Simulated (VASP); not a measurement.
Calculation: PBE GGA, VASP's PBE PAW potentials (set 64) (plane waves; VASP).

VASP ran on this input.

**POSCAR**
```
Al35CN35
1
    4.6932676572    -8.1289780179     0.0000000000
    4.6932676572     8.1289780179     0.0000000000
    0.0000000000     0.0000000000    10.0192026156
Al N C
35 35 1
Direct
  0.2274730000   0.1142820000   0.2532250000
  0.1111110000   0.2222220000   0.0000000000
  0.2219280000   0.1117920000   0.7514590000
  0.1143860000   0.2294560000   0.4991290000
  0.2222220000   0.4444440000   0.2500000000
  0.1111110000   0.5555560000   0.0000000000
  0.2222220000   0.4444440000   0.7500000000
  0.1111110000   0.5555560000   0.5000000000
  0.2222220000   0.7777780000   0.2500000000
  0.1111110000   0.8888890000   0.0000000000
  0.2222220000   0.7777780000   0.7500000000
  0.1111110000   0.8888890000   0.5000000000
  0.5527290000   0.1044810000   0.2542650000
  0.4444440000   0.2222220000   0.0000000000
  0.5566760000   0.1102680000   0.7516070000
  0.5583200000   0.4414740000   0.2481470000
  0.4444440000   0.5555560000   0.0000000000
  0.5604870000   0.4454080000   0.7528440000
  0.4484380000   0.5538770000   0.5006150000
  0.5555560000   0.7777780000   0.2500000000
  0.4444440000   0.8888890000   0.0000000000
  0.5555560000   0.7777780000   0.7500000000
  0.4444440000   0.8888890000   0.5000000000
  0.8888890000   0.1111110000   0.2500000000
  0.7777780000   0.2222220000   0.0000000000
  0.8888890000   0.1111110000   0.7500000000
  0.7779470000   0.2277650000   0.4952450000
  0.8888890000   0.4444440000   0.2500000000
  0.7777780000   0.5555560000   0.0000000000
  0.8888890000   0.4444440000   0.7500000000
  0.7795520000   0.5624690000   0.4974060000
  0.8888890000   0.7777780000   0.2500000000
  0.7777780000   0.8888890000   0.0000000000
  0.8888890000   0.7777780000   0.7500000000
  0.7777780000   0.8888890000   0.5000000000
  0.2230440000   0.1109280000   0.4393470000
  0.1111110000   0.2222220000   0.1910000000
  0.2222220000   0.1111110000   0.9410000000
  0.1111110000   0.2222220000   0.6910000000
  0.2222220000   0.4444440000   0.4410000000
  0.1111110000   0.5555560000   0.1910000000
  0.2222220000   0.4444440000   0.9410000000
  0.1111110000   0.5555560000   0.6910000000
  0.2222220000   0.7777780000   0.4410000000
  0.1111110000   0.8888890000   0.1910000000
  0.2222220000   0.7777780000   0.9410000000
  0.1111110000   0.8888890000   0.6910000000
  0.5510320000   0.1084210000   0.4385060000
  0.4366900000   0.2201450000   0.1866450000
  0.5555560000   0.1111110000   0.9410000000
  0.4390370000   0.2194200000   0.6880330000
  0.4444440000   0.5555560000   0.1910000000
  0.5555560000   0.4444440000   0.9410000000
  0.4444440000   0.5555560000   0.6910000000
  0.5555560000   0.7777780000   0.4410000000
  0.4444440000   0.8888890000   0.1910000000
  0.5555560000   0.7777780000   0.9410000000
  0.4444440000   0.8888890000   0.6910000000
  0.8888890000   0.1111110000   0.4410000000
  0.7777780000   0.2222220000   0.1910000000
  0.8888890000   0.1111110000   0.9410000000
  0.7777780000   0.2222220000   0.6910000000
  0.8888890000   0.4444440000   0.4410000000
  0.7777780000   0.5555560000   0.1910000000
  0.8888890000   0.4444440000   0.9410000000
  0.7777780000   0.5555560000   0.6910000000
  0.8888890000   0.7777780000   0.4410000000
  0.7777780000   0.8888890000   0.1910000000
  0.8888890000   0.7777780000   0.9410000000
  0.7777780000   0.8888890000   0.6910000000
  0.5521080000   0.4450580000   0.4387550000
```

File KPOINTS:
```
Automatic mesh
0
Gamma
1 1 1
0 0 0
```

### INCAR
```
SYSTEM = Al35CN35
PREC = Normal; ENCUT = 400; LREAL = Auto
LASPH = T; ISYM = 0; NELECT = 283.0
EDIFF = 1E-5; NELM = 100; NELMIN = 4
ALGO = Fast
ISMEAR = 0; SIGMA = 0.05
GGA = PE
ISPIN = 2; MAGMOM = 71*0.0423; NUPDOWN = 3
IBRION = 2; NSW = 70; ISIF = 2
EDIFFG = -0.03
LWAVE = T; LCHARG = F; LORBIT = 10
```

POTCAR, in this order: Al N C (PBE.64 set). Program: vasp_gam.

Output

File OSZICAR:
```
...
RMM:   5    -0.523794419483E+03   -0.25446E-03   -0.14538E-03   740   0.847E-02    0.626E-02
RMM:   6    -0.523794460190E+03   -0.40706E-04   -0.29414E-04   755   0.379E-02    0.400E-02
RMM:   7    -0.523794472570E+03   -0.12381E-04   -0.94932E-05   675   0.199E-02    0.239E-02
RMM:   8    -0.523794473220E+03   -0.65018E-06   -0.21443E-05   467   0.997E-03
   8 F= -.52379447E+03 E0= -.52379438E+03  d E =-.452933E-01  mag=     3.0000
       N       E                     dE             d eps       ncg     rms          rms(c)
DAV:   1    -0.523795287692E+03   -0.81512E-03   -0.75402E-01   808   0.213E+00    0.194E-01
RMM:   2    -0.523796067999E+03   -0.78031E-03   -0.11718E-02   720   0.246E-01    0.101E-01
RMM:   3    -0.523796190200E+03   -0.12220E-03   -0.13359E-03   720   0.925E-02    0.644E-02
RMM:   4    -0.523796167832E+03    0.22368E-04   -0.39427E-04   722   0.436E-02    0.315E-02
RMM:   5    -0.523796181646E+03   -0.13814E-04   -0.81680E-05   665   0.201E-02    0.154E-02
RMM:   6    -0.523796183969E+03   -0.23226E-05   -0.16637E-05   458   0.905E-03
   9 F= -.52379618E+03 E0= -.52379609E+03  d E =-.470041E-01  mag=     3.0000
       N       E                     dE             d eps       ncg     rms          rms(c)
DAV:   1    -0.523807784971E+03   -0.11603E-01   -0.57574E+00   736   0.585E+00    0.587E-01
RMM:   2    -0.523814141063E+03   -0.63561E-02   -0.93460E-02   720   0.698E-01    0.324E-01
RMM:   3    -0.523815259066E+03   -0.11180E-02   -0.11067E-02   721   0.259E-01    0.198E-01
RMM:   4    -0.523815017858E+03    0.24121E-03   -0.36696E-03   721   0.129E-01    0.858E-02
RMM:   5    -0.523815152543E+03   -0.13468E-03   -0.72259E-04   746   0.586E-02    0.470E-02
RMM:   6    -0.523815174180E+03   -0.21637E-04   -0.18453E-04   751   0.270E-02    0.295E-02
RMM:   7    -0.523815179544E+03   -0.53644E-05   -0.32204E-05   494   0.125E-02
  10 F= -.52381518E+03 E0= -.52381505E+03  d E =-.189956E-01  mag=     3.0000
       N       E                     dE             d eps       ncg     rms          rms(c)
DAV:   1    -0.523815291430E+03   -0.11725E-03   -0.71748E-02   848   0.652E-01    0.670E-02
RMM:   2    -0.523815375826E+03   -0.84396E-04   -0.11844E-03   720   0.784E-02    0.369E-02
RMM:   3    -0.523815392862E+03   -0.17036E-04   -0.14703E-04   702   0.296E-02    0.232E-02
RMM:   4    -0.523815390939E+03    0.19236E-05   -0.46017E-05   566   0.145E-02
  11 F= -.52381539E+03 E0= -.52381526E+03  d E =-.192070E-01  mag=     3.0000
       N       E                     dE             d eps       ncg     rms          rms(c)
DAV:   1    -0.523819923987E+03   -0.45311E-02   -0.26335E+00   736   0.402E+00    0.372E-01
RMM:   2    -0.523823000682E+03   -0.30767E-02   -0.41761E-02   720   0.466E-01    0.198E-01
RMM:   3    -0.523823349430E+03   -0.34875E-03   -0.50950E-03   721   0.173E-01    0.122E-01
RMM:   4    -0.523823321649E+03    0.27782E-04   -0.16333E-03   723   0.862E-02    0.541E-02
RMM:   5    -0.523823399334E+03   -0.77686E-04   -0.30661E-04   765   0.379E-02    0.290E-02
RMM:   6    -0.523823405937E+03   -0.66029E-05   -0.60316E-05   554   0.161E-02
  12 F= -.52382341E+03 E0= -.52382329E+03  d E =-.801500E-02  mag=     3.0000
       N       E                     dE             d eps       ncg     rms          rms(c)
DAV:   1    -0.523823520649E+03   -0.12131E-03   -0.97606E-02   800   0.773E-01    0.730E-02
RMM:   2    -0.523823637603E+03   -0.11695E-03   -0.15769E-03   720   0.903E-02    0.392E-02
RMM:   3    -0.523823650225E+03   -0.12622E-04   -0.20081E-04   721   0.341E-02    0.244E-02
RMM:   4    -0.523823649990E+03    0.23533E-06   -0.64255E-05   616   0.171E-02
  13 F= -.52382365E+03 E0= -.52382353E+03  d E =-.825905E-02  mag=     3.0000
       N       E                     dE             d eps       ncg     rms          rms(c)
DAV:   1    -0.523826096104E+03   -0.24459E-02   -0.12428E+00   736   0.275E+00    0.273E-01
RMM:   2    -0.523827605314E+03   -0.15092E-02   -0.19585E-02   720   0.320E-01    0.148E-01
RMM:   3    -0.523827817128E+03   -0.21181E-03   -0.25221E-03   721   0.119E-01    0.927E-02
RMM:   4    -0.523827795535E+03    0.21593E-04   -0.79899E-04   722   0.586E-02    0.404E-02
RMM:   5    -0.523827817716E+03   -0.22181E-04   -0.18200E-04   749   0.275E-02    0.242E-02
RMM:   6    -0.523827822666E+03   -0.49502E-05   -0.37503E-05   503   0.125E-02
  14 F= -.52382782E+03 E0= -.52382774E+03  d E =-.417268E-02  mag=     3.0000
       N       E                     dE             d eps       ncg     rms          rms(c)
DAV:   1    -0.523827876810E+03   -0.59095E-04   -0.41116E-02   784   0.500E-01    0.504E-02
RMM:   2    -0.523827931696E+03   -0.54886E-04   -0.66157E-04   720   0.586E-02    0.284E-02
RMM:   3    -0.523827940228E+03   -0.85315E-05   -0.91434E-05   647   0.222E-02    0.184E-02
RMM:   4    -0.523827940003E+03    0.22491E-06   -0.26401E-05   473   0.108E-02
  15 F= -.52382794E+03 E0= -.52382786E+03  d E =-.429001E-02  mag=     3.0000
       N       E                     dE             d eps       ncg     rms          rms(c)
DAV:   1    -0.523829162152E+03   -0.12219E-02   -0.61255E-01   736   0.196E+00    0.189E-01
RMM:   2    -0.523829921120E+03   -0.75897E-03   -0.96775E-03   720   0.228E-01    0.110E-01
RMM:   3    -0.523829969284E+03   -0.48164E-04   -0.13431E-03   721   0.850E-02    0.663E-02
RMM:   4    -0.523829955545E+03    0.13739E-04   -0.40436E-04   723   0.413E-02    0.328E-02
RMM:   5    -0.523829964575E+03   -0.90297E-05   -0.98948E-05   685   0.204E-02
  16 F= -.52382996E+03 E0= -.52382991E+03  d E =-.202457E-02  mag=     3.0000
       N       E                     dE             d eps       ncg     rms          rms(c)
DAV:   1    -0.523829988294E+03   -0.32748E-04   -0.19792E-02   832   0.352E-01    0.378E-02
RMM:   2    -0.523830015420E+03   -0.27126E-04   -0.32191E-04   720   0.421E-02    0.237E-02
RMM:   3    -0.523830017658E+03   -0.22381E-05   -0.52099E-05   576   0.166E-02    0.149E-02
RMM:   4    -0.523830017965E+03   -0.30634E-06   -0.16726E-05   450   0.846E-03
  17 F= -.52383002E+03 E0= -.52382997E+03  d E =-.207796E-02  mag=     3.0000
       N       E                     dE             d eps       ncg     rms          rms(c)
DAV:   1    -0.523830486980E+03   -0.46932E-03   -0.47726E-01   736   0.174E+00    0.170E-01
RMM:   2    -0.523831074402E+03   -0.58742E-03   -0.74382E-03   720   0.198E-01    0.102E-01
RMM:   3    -0.523831062681E+03    0.11722E-04   -0.11142E-03   720   0.766E-02    0.584E-02
RMM:   4    -0.523831054749E+03    0.79314E-05   -0.31339E-04   724   0.374E-02    0.303E-02
RMM:   5    -0.523831067049E+03   -0.12300E-04   -0.76469E-05   633   0.191E-02    0.187E-02
RMM:   6    -0.523831068224E+03   -0.11753E-05   -0.19310E-05   455   0.861E-03
  18 F= -.52383107E+03 E0= -.52383102E+03  d E =-.105026E-02  mag=     3.0000
       N       E                     dE             d eps       ncg     rms          rms(c)
DAV:   1    -0.523831069552E+03   -0.25026E-05   -0.71414E-04   768   0.666E-02    0.908E-03
RMM:   2    -0.523831070885E+03   -0.13339E-05   -0.12496E-05   434   0.803E-03    0.628E-03
RMM:   3    -0.523831070988E+03   -0.10225E-06   -0.24506E-06   383   0.335E-03    0.397E-03
RMM:   4    -0.523831071012E+03   -0.24078E-07   -0.48724E-07   199   0.179E-03
  19 F= -.52383107E+03 E0= -.52383103E+03  d E =-.105305E-02  mag=     3.0000
       N       E                     dE             d eps       ncg     rms          rms(c)
DAV:   1    -0.523831347365E+03   -0.27638E-03   -0.22029E-01   736   0.118E+00    0.120E-01
RMM:   2    -0.523831652939E+03   -0.30557E-03   -0.35778E-03   720   0.137E-01    0.760E-02
RMM:   3    -0.523831647328E+03    0.56103E-05   -0.55309E-04   720   0.539E-02    0.435E-02
RMM:   4    -0.523831635544E+03    0.11784E-04   -0.15493E-04   713   0.268E-02    0.211E-02
RMM:   5    -0.523831643908E+03   -0.83631E-05   -0.36836E-05   495   0.139E-02
  20 F= -.52383164E+03 E0= -.52383160E+03  d E =-.572896E-03  mag=     3.0000
```

**OUTCAR**
```
------------------------ aborting loop because EDIFF is reached ----------------------------------------
  FORCE on cell =-STRESS in cart. coord.  units (eV):
  Direction    XX          YY          ZZ          XY          YZ          ZX
  --------------------------------------------------------------------------------------
  Total      -15.2672697    -13.3196849    -20.1138537     -0.5596095      3.0754256     -0.2861030
  in kB      -31.9961360    -27.9145163    -42.1532867     -1.1727926      6.4452739     -0.5995959
  external PRESSURE =     -34.0213130 kB  Pullay stress =       0.0000000 kB
  volume of cell :      764.49
      direct lattice vectors                 reciprocal lattice vectors
     4.693267657 -8.128978018  0.000000000     0.106535582 -0.061508347  0.000000000
     4.693267657  8.128978018  0.000000000     0.106535582  0.061508347  0.000000000
     0.000000000  0.000000000 10.019202616     0.000000000  0.000000000  0.099808342
  FREE ENERGIE OF THE ION-ELECTRON SYSTEM (eV)
  ---------------------------------------------------
  free  energy   TOTEN  =      -523.8316439076 eV

  energy  without entropy=     -523.8315642467  energy(sigma->0) =     -523.83160408

 total charge

# of ion       s       p       d       tot
------------------------------------------
    1        0.360   0.433   0.000   0.793
    2        0.361   0.434   0.000   0.795
    3        0.361   0.438   0.000   0.799
    4        0.365   0.440   0.000   0.805
    5        0.359   0.428   0.000   0.787
    6        0.360   0.433   0.000   0.793
    7        0.361   0.436   0.000   0.797
    8        0.365   0.437   0.000   0.801
    9        0.359   0.431   0.000   0.790
   10        0.361   0.434   0.000   0.795
   11        0.360   0.432   0.000   0.792
   12        0.365   0.436   0.000   0.801
   13        0.360   0.435   0.000   0.795
   14        0.358   0.430   0.000   0.788
   15        0.361   0.438   0.000   0.799
   16        0.368   0.443   0.000   0.811
   17        0.360   0.432   0.000   0.792
   18        0.359   0.435   0.000   0.795
   19        0.376   0.453   0.000   0.829
   20        0.358   0.428   0.000   0.786
   21        0.361   0.435   0.000   0.795
   22        0.361   0.435   0.000   0.797
   23        0.365   0.438   0.000   0.803
   24        0.359   0.428   0.000   0.787
   25        0.360   0.434   0.000   0.794
   26        0.361   0.433   0.000   0.794
   27        0.365   0.440   0.000   0.805
   28        0.359   0.431   0.000   0.790
   29        0.362   0.438   0.000   0.800
   30        0.361   0.435   0.000   0.796
   31        0.376   0.435   0.000   0.812
   32        0.359   0.430   0.000   0.788
   33        0.359   0.431   0.000   0.790
   34        0.361   0.433   0.000   0.795
   35        0.358   0.428   0.000   0.786
   36        1.264   2.436   0.000   3.701
   37        1.229   2.591   0.000   3.820
   38        1.231   2.585   0.000   3.816
   39        1.229   2.596   0.000   3.825
   40        1.234   2.584   0.000   3.818
   41        1.229   2.592   0.000   3.821
   42        1.230   2.596   0.000   3.825
   43        1.229   2.589   0.000   3.818
   44        1.230   2.595   0.000   3.825
   45        1.229   2.590   0.000   3.819
   46        1.228   2.594   0.000   3.822
   47        1.229   2.594   0.000   3.823
   48        1.264   2.440   0.000   3.705
   49        1.231   2.593   0.000   3.824
   50        1.231   2.585   0.000   3.816
   51        1.263   2.447   0.000   3.710
   52        1.235   2.565   0.000   3.800
   53        1.231   2.582   0.000   3.812
   54        1.231   2.604   0.000   3.835
   55        1.239   2.547   0.000   3.786
   56        1.229   2.592   0.000   3.821
   57        1.229   2.594   0.000   3.824
   58        1.229   2.594   0.000   3.823
   59        1.236   2.566   0.000   3.802
   60        1.229   2.590   0.000   3.819
   61        1.228   2.594   0.000   3.823
   62        1.229   2.596   0.000   3.825
   63        1.233   2.586   0.000   3.819
   64        1.231   2.595   0.000   3.827
   65        1.229   2.594   0.000   3.823
   66        1.233   2.578   0.000   3.810
   67        1.239   2.549   0.000   3.788
   68        1.228   2.591   0.000   3.818
   69        1.229   2.594   0.000   3.823
   70        1.228   2.590   0.000   3.818
   71        0.934   1.354   0.000   2.287
--------------------------------------------------
tot         56.776 106.673   0.000 163.449

 magnetization (x)

# of ion       s       p       d       tot
------------------------------------------
    1       -0.001  -0.002   0.000  -0.003
    2       -0.000   0.001   0.000   0.001
    3       -0.002  -0.003   0.000  -0.005
    4       -0.002  -0.001   0.000  -0.003
    5       -0.000  -0.001   0.000  -0.001
    6       -0.000  -0.000   0.000  -0.000
    7       -0.000   0.000   0.000   0.000
    8       -0.001   0.003   0.000   0.002
    9       -0.000  -0.000   0.000  -0.000
   10        0.000   0.001   0.000   0.001
...
```
(Selected blocks of OUTCAR.)

### CONTCAR
```
Al35CN35
   1.00000000000000
     4.6932676571999998   -8.1289780178999997    0.0000000000000000
     4.6932676571999998    8.1289780178999997    0.0000000000000000
     0.0000000000000000    0.0000000000000000   10.0192026155999994
  Al              N               C
    35    35     1
Direct
     0.2229049807495107    0.1110102228871923    0.2463298346323559
     0.1102188492052250    0.2222117883792761    0.9999195449984190
     0.2177742463414274    0.1098573185370803    0.7491523443585606
     0.1111298089726834    0.2249803572354071    0.5025322673194619
     0.2226221321344082    0.4435428556124748    0.2494780146080076
     0.1117732204539321    0.5564581193849601    0.0010143173183531
     0.2194930255684945    0.4443821346431882    0.7535251764489982
     0.1116374499040234    0.5574621265112861    0.5008404715299851
     0.2226561870145657    0.7779872338394096    0.2489122419743375
     0.1109946144434650    0.8883370073462667    0.9990745820330468
     0.2218279415591466    0.7782742580855608    0.7510161186921207
     0.1132971672307535    0.8883389350560540    0.5014479939300149
     0.5558042883807346    0.1100972955821096    0.2461851317019994
     0.4435319404873898    0.2200119975139835    0.9938516653014501
     0.5575635154315441    0.1100795986854367    0.7489760501243965
     0.5582928403756713    0.4396655061441744    0.2330125367039735
     0.4443142941976721    0.5563795775630822    0.9977375574589252
     0.5563352306886035    0.4490542349326221    0.7509233205297925
     0.4340092066290871    0.5587551511744798    0.5112708326896948
     0.5558701165705112    0.7772514983483286    0.2491899585007508
     0.4438882869535412    0.8882790430656669    0.9999222627748902
     0.5562409084520313    0.7807464836416287    0.7524611571134504
     0.4409627502061939    0.8880938481042833    0.5019000505620861
     0.8894843112477240    0.1112840927633050    0.2491938030157089
     0.7786641278504860    0.2223078895616279    0.9989804079236381
     0.8886118006341340    0.1112513846935200    0.7502377535742020
     0.7800961553522067    0.2241361262950679    0.5015001759282278
     0.8902642758984936    0.4439730105642926    0.2475393822603952
     0.7809255800826291    0.5571741711197865    0.9969290746408662
     0.8895796048992207    0.4435965723511628    0.7512028310123531
     0.7905823547448008    0.5589750902477052    0.5043750051727443
     0.8893856766957399    0.7775177721685544    0.2473583487701942
     0.7783431689948308    0.8897365237687833    0.0005045541065133
     0.8892166392692922    0.7804164642937459    0.7503577699871229
     0.7773579736446276    0.8892592282273996    0.5000484597267448
     0.1986411579508017    0.1005729468374269    0.4340914292326828
     0.1114897666163436    0.2227052794222504    0.1903052349167020
     0.2199165547702808    0.1101498993488737    0.9407671535150706
     0.1105278189748265    0.2238591222993400    0.6920699423506116
     0.2196424112683957    0.4448817686678209    0.4418334978126060
     0.1125926911933461    0.5557316882052203    0.1918327524661977
     0.2216087468940994    0.4446415677326118    0.9431579375324501
     0.1105198704182830    0.5563441788387069    0.6912949232117290
     0.2215704690562484    0.7775127583140593    0.4411579869207671
     0.1111258981998213    0.8879585391407746    0.1897266963738495
     0.2221846136405362    0.7777453988973168    0.9410897385024760
     0.1102066295593033    0.8883808421672784    0.6907927521833532
     0.5682820809967833    0.0993514853602035    0.4338070701981256
     0.4431783858474044    0.2176914646543136    0.1856623100947709
     0.5568083717528647    0.1098700882492395    0.9405877528600370
     0.4443587630470375    0.2237334079490906    0.7154656441620506
     0.4450651167490316    0.5547554982503848    0.1905436568164660
     0.5570354044045599    0.4460294108894055    0.9431073536146054
     0.4419595272704577    0.5580857089424796    0.6981666748521086
     0.5549146912600383    0.7760965378669362    0.4413798520767851
     0.4440367278797525    0.8869596234116859    0.1903058654831347
     0.5562457066954433    0.7786418673221228    0.9426284461236362
     0.4436011833331335    0.8888455345405559    0.6914771032241741
     0.8891341050628042    0.1105786846915029    0.4409496835736866
     0.7790097209106694    0.2227044428387313    0.1895514824918164
     0.8888370561501110    0.1109832781707274    0.9407862237028132
     0.7787519216377314    0.2231685097171201    0.6911277135318786
     0.8904853963774646    0.4442929998110635    0.4401623101503754
     0.7820041794095314    0.5564928216695149    0.1869279702660550
     0.8900840986793391    0.4446488520805244    0.9406637028489726
     0.7783408932335643    0.5562455562019878    0.6923300668542610
     0.8866356976474585    0.7759879810760281    0.4398476059801814
     0.7780226204005496    0.8886333333124911    0.1919217707897211
     0.8890973097197976    0.7787478397944860    0.9402418448432909
     0.7770732798517731    0.8892445502770866    0.6908100312063437
     0.5567584618756140    0.4598656147217259    0.4327548218125044
```

At this cut-off the stress carries a Pulay error, which pulls relaxed volumes low. The cell is charged, with a uniform compensating background. The supercell is sampled at Γ alone, which is coarse: total energies, pressure and levels can be off, energies of defects by several tenths of an eV.

The cell is a supercell with a defect, built from AlN (wurtzite): C_N-vac_Al, charge +1.
